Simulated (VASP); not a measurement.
The cell holds one Sc (hcp) (1 0 -1 0) slab, with vacuum along c, ions free to move until forces fall under 0.03 eV/Å, no reconstruction beyond this cell, dipole correction on.

Here is the system:

```yaml
crystal:
  lattice:
    - [5.15931, 0.00000, 0.00000]
    - [0.00000, 3.31754, 0.00000]
    - [0.00000, 0.00000, 26.52647]
  atoms:
    - { symbol: Sc, position: [0.25000, 0.50000, 0.35982] }
    - { symbol: Sc, position: [0.75000, 0.00000, 0.32140] }
    - { symbol: Sc, position: [0.25000, 0.00000, 0.46365] }
    - { symbol: Sc, position: [0.75000, 0.50000, 0.42470] }
    - { symbol: Sc, position: [0.25000, 0.50000, 0.57530] }
    - { symbol: Sc, position: [0.75000, 0.00000, 0.53635] }
    - { symbol: Sc, position: [0.25000, 0.00000, 0.67860] }
    - { symbol: Sc, position: [0.75000, 0.50000, 0.64018] }
```

Method: PBE GGA, VASP's PBE PAW potentials (set 64) (plane waves; VASP 6.6.1). Settings: 400 eV cut-off, 6×8×1 Γ-centred mesh, first-order Methfessel-Paxton smearing of 0.10 eV, potentials Sc_sv.

Slab and bulk use different k-meshes, so the surface energy is good to a few per cent at best.

Predict its surface energy, work function, band gap (on the k-mesh).

```
Item                                                         Value
------------------------  ----------------------------------------
surface energy                                          1.20 J/m^2
work function                                              3.54 eV
band gap (on the k-mesh)  none (metal, semimetal or under 0.01 eV)
```

The cell is a thin slab with vacuum, built from Sc (hcp): (100) face.
